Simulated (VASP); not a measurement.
OSZICAR of a VASP run on CaSi3Ir (space group I4mm):

### OSZICAR
```
       N       E                     dE             d eps       ncg     rms          rms(c)
DAV:   1     0.178534187870E+03    0.17853E+03   -0.11669E+04  2850   0.121E+03
DAV:   2    -0.184964778408E+02   -0.19703E+03   -0.18835E+03  2926   0.338E+02
DAV:   3    -0.330034963241E+02   -0.14507E+02   -0.13855E+02  4331   0.748E+01
DAV:   4    -0.335451137939E+02   -0.54162E+00   -0.53735E+00  4380   0.135E+01
DAV:   5    -0.335632596025E+02   -0.18146E-01   -0.18118E-01  4279   0.235E+00    0.165E+01
DAV:   6    -0.330081024460E+02    0.55516E+00   -0.80212E+00  4350   0.248E+01    0.480E+00
DAV:   7    -0.327052042594E+02    0.30290E+00   -0.25633E+00  4280   0.154E+01    0.451E+00
DAV:   8    -0.326256048203E+02    0.79599E-01   -0.22093E-01  3924   0.465E+00    0.588E-01
DAV:   9    -0.326216760757E+02    0.39287E-02   -0.42861E-02  4473   0.174E+00    0.317E-01
DAV:  10    -0.326207415656E+02    0.93451E-03   -0.61740E-03  4140   0.729E-01    0.976E-02
DAV:  11    -0.326207151413E+02    0.26424E-04   -0.42612E-04  4161   0.202E-01    0.335E-02
DAV:  12    -0.326207142630E+02    0.87835E-06   -0.31595E-05  3825   0.525E-02    0.121E-02
DAV:  13    -0.326207145135E+02   -0.25055E-06   -0.26023E-06  2836   0.116E-02
   1 F= -.32620715E+02 E0= -.32620746E+02  d E =-.326207E+02
       N       E                     dE             d eps       ncg     rms          rms(c)
DAV:   1    -0.326217173348E+02   -0.10031E-02   -0.37041E-02  3051   0.169E+00    0.198E-01
DAV:   2    -0.326213765571E+02    0.34078E-03   -0.31815E-03  4286   0.541E-01    0.710E-02
DAV:   3    -0.326212643139E+02    0.11224E-03   -0.55856E-04  4049   0.233E-01    0.558E-02
DAV:   4    -0.326212301959E+02    0.34118E-04   -0.17961E-04  4657   0.119E-01    0.105E-02
DAV:   5    -0.326212293933E+02    0.80257E-06   -0.10724E-05  3528   0.258E-02    0.670E-03
DAV:   6    -0.326212283382E+02    0.10551E-05   -0.21557E-06  2610   0.113E-02    0.348E-03
DAV:   7    -0.326212279727E+02    0.36551E-06   -0.77018E-07  1971   0.786E-03
   2 F= -.32621228E+02 E0= -.32621298E+02  d E =-.513459E-03
       N       E                     dE             d eps       ncg     rms          rms(c)
DAV:   1    -0.326212285152E+02   -0.17698E-06   -0.22052E-05  3210   0.425E-02    0.507E-03
DAV:   2    -0.326212282509E+02    0.26434E-06   -0.13961E-06  1950   0.129E-02
   3 F= -.32621228E+02 E0= -.32621299E+02  d E =-.513737E-03
       N       E                     dE             d eps       ncg     rms          rms(c)
DAV:   1    -0.326225109378E+02   -0.12824E-02   -0.37453E-02  3183   0.215E+00    0.240E-01
DAV:   2    -0.326216506875E+02    0.86025E-03   -0.85977E-03  4080   0.101E+00    0.123E-01
DAV:   3    -0.326213900361E+02    0.26065E-03   -0.12474E-03  4114   0.376E-01    0.479E-02
DAV:   4    -0.326213468976E+02    0.43138E-04   -0.34026E-04  4570   0.135E-01    0.150E-02
DAV:   5    -0.326213504874E+02   -0.35898E-05   -0.32321E-05  3870   0.456E-02    0.944E-03
DAV:   6    -0.326213552856E+02   -0.47982E-05   -0.54030E-06  3584   0.171E-02    0.210E-03
DAV:   7    -0.326213556033E+02   -0.31772E-06   -0.91717E-07  2017   0.840E-03
   4 F= -.32621356E+02 E0= -.32621434E+02  d E =-.127352E-03
```

### Question
Which electronic solver shows in the log?

### Answer
It is blocked Davidson (ALGO = Normal, or the opening steps of other solvers). The INCAR had ALGO = Normal.

### Question
Can the final energy be trusted as converged?

### Answer
The calculation finished and met its thresholds. It stopped with EDIFF = 1E-6, NELM = 100, NSW = 60 and EDIFFG = -0.02 after 4 ionic steps (PBEsol GGA, plane waves, VASP's PBE PAW potentials (set 64)).

The structure comes from a computed database's CaSi3Ir entry (I4mm); how it stands against other phases isn't given here. This run relaxes it. Symmetry was kept, so distortions that lower it aren't found. The start is the result of an earlier pass. The electron count is odd and the run is not spin-polarised, which forces a metal.
